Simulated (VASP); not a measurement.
Data:

```
CELL_PARAMETERS angstrom
      0.00000     2.71173     2.71173
      2.71173     0.00000     2.71173
      2.71173     2.71173     0.00000
ATOMIC_POSITIONS crystal
  Yb 0.00000 0.00000 0.00000
```

The numbers are results of PBE GGA, VASP's PBE PAW potentials (set 64) (plane waves; VASP 6.6.1), not measurements. Settings: 520 eV cut-off, 9×9×9 Γ-centred mesh, tetrahedra with Blöchl corrections, potentials Yb_2.

The 4f electrons are frozen in the core of the lanthanide potential, so the filled 4f levels of divalent Yb are missing from the bands.

The job: Yb (fcc), 1 atom, PBE, static run, 520 eV, 9×9×9 Γ-centred mesh. Roughly how much core time does it take on a busy server core?

About 7 core-seconds (one run on a shared machine, a rough figure). It had 35 irreducible k-points, 8 bands, up to 1089 plane waves and 11 electronic steps.

The compound is Yb in the fcc structure. It was relaxed first.
